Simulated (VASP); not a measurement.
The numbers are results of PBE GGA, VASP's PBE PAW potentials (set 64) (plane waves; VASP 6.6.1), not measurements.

VASP input:

INCAR:
```
# general
SYSTEM  = Tl
PREC    = Accurate
ENCUT   = 500
LREAL   = .FALSE.
LASPH   = .TRUE.

# electronic loop
EDIFF   = 1E-6
NELM    = 100
ALGO    = Normal
LMAXMIX = 4

# smearing
ISMEAR  = 1
SIGMA   = 0.1

# functional
GGA     = PE

# ions
IBRION  = 2
NSW     = 40
ISIF    = 3
EDIFFG  = -0.02
PSTRESS = 450

# output
LWAVE   = .FALSE.
LCHARG  = .FALSE.
```

File KPOINTS:
```
Automatic mesh
0
Gamma
13 13 7
0 0 0
```

POSCAR:
```
Tl
1.0
  1.5630125068  -2.7072177165   0.0000000000
  1.5630125068   2.7072177165   0.0000000000
  0.0000000000   0.0000000000   5.0154457915
Tl
2
direct
  0.3333330000   0.6666670000   0.2500000000
  0.6666670000   0.3333330000   0.7500000000
```

POTCAR, in this order: Tl_d (PBE.64 set). Program: vasp_std.

Energy and stress use the plane-wave basis of the starting cell. Unless said otherwise, spin-orbit coupling is left out, though it shifts the bands of the heavy elements here.

Question: Predict the energy per atom (σ→0), volume per atom, band gap (on the k-mesh).

Answer: 
```
Item                                                        Result
------------------------  ----------------------------------------
energy per atom (σ→0)                               -1.219 eV/atom
band gap (on the k-mesh)  none (metal, semimetal or under 0.01 eV)
volume per atom                                      19.60 Å³/atom
```

File OSZICAR:
```
...
       N       E                     dE             d eps       ncg     rms          rms(c)
DAV:   1    -0.244303782959E+01    0.35590E-01   -0.68815E-02  2894   0.271E+00    0.325E-01
DAV:   2    -0.243978553752E+01    0.32523E-02   -0.63146E-03  2919   0.817E-01    0.141E-01
DAV:   3    -0.243928806633E+01    0.49747E-03   -0.16231E-03  2960   0.427E-01    0.101E-01
DAV:   4    -0.243928669256E+01    0.13738E-05   -0.14768E-04  3131   0.877E-02    0.162E-02
DAV:   5    -0.243927983076E+01    0.68618E-05   -0.29309E-05  3022   0.561E-02    0.859E-03
DAV:   6    -0.243928000930E+01   -0.17853E-06   -0.75102E-07  1538   0.699E-03
   8 F= 0.85718693E+01 E0= 0.85722628E+01  d E =-.758175E-04
```

The compound is Tl in the hcp structure. This run relaxes it under an external pressure of 45 GPa. Symmetry was kept, so distortions that lower it aren't found.
